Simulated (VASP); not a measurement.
Wanted: the native input for a VASP 6.6.1 run.

| Item | Value |
| --- | --- |
| Task | relaxation of the atoms |
| Functional | PBE |
| Dispersion | D3(BJ) |
| Potentials or basis | VASP PAW PBE potentials, release 64 (Si, I) |
| Cutoff | 520 eV |
| k mesh | 8 × 8 × 1 |
| Occupations | gaussian, width 0.03 eV |
| Spin | no spin polarisation |
| Dipole correction | yes |
| Further INCAR settings | ALGO = Normal; EDIFF = 1e-06; IBRION = 2; EDIFFG = -0.01; NSW = 90 |

The structure of Si5I lies in POSCAR:

```
Si5I
1.0
    3.8324339100      0.0000000000      0.0000000000
   -1.9162169100      3.3189851700      0.0000000000
    0.0000000000      0.0000000000     32.2189309200
Si I
10 2
Direct
    0.0000000000      0.0000000000      0.2936162000
    0.6666670000      0.3333330000      0.3178968300
    0.6666670000      0.3333330000      0.3907387100
    0.3333330000      0.6666670000      0.4150193400
    0.3333330000      0.6666670000      0.4878612300
    0.0000000000      0.0000000000      0.5121418600
    0.0000000000      0.0000000000      0.5849806600
    0.6666670000      0.3333330000      0.6092612900
    0.6666670000      0.3333330000      0.6821031700
    0.3333330000      0.6666670000      0.7063838000
    0.3333330000      0.6666670000      0.7827364300
    0.0000000000      0.0000000000      0.2172635700
```

The cell was built by a generator and needn't be a form met in nature.

One way to write it, as run:

INCAR

```
PREC = Accurate ; ENCUT = 520
EDIFF = 1E-6 ; ISMEAR = 0
SIGMA = 0.03 ; LREAL = F
LASPH = T ; NELM = 120
ALGO = Normal ; ISIF = 2
LWAVE = F ; LCHARG = F
LDIPOL = T ; IDIPOL = 3
DIPOL = 0.5 0.5 0.500 ; GGA = PE
IVDW = 12 ; IBRION = 2
NSW = 90 ; EDIFFG = -0.01
KPAR = 4
```

KPOINTS

```
Automatic mesh
0
Gamma
  8 8 1
```

Potentials or basis: VASP PAW PBE potentials, release 64 (Si, I).

The run is started by

```bash
$ cat potpaw_PBE.64/Si/POTCAR potpaw_PBE.64/I/POTCAR > POTCAR
$ mpirun -np 4 vasp_std > vasp.out
```

It gave:

The energy gained by relaxing is 0.3 meV/atom. The ionic steps are 8 and the largest force after relaxing is 0.006 eV/Å. The band gap on the k mesh is 0.31 eV, indirect (least direct gap 1.12 eV). The dispersion energy per atom is -0.300 eV.

Caveat: spin-orbit coupling is left out, which moves the levels of the heavy elements.

Run time: 3.7 min on 4 MPI ranks on Intel(R) Xeon(R) Platinum 8488C (Sapphire Rapids), on a shared host, peak memory 0.61 GiB a rank.
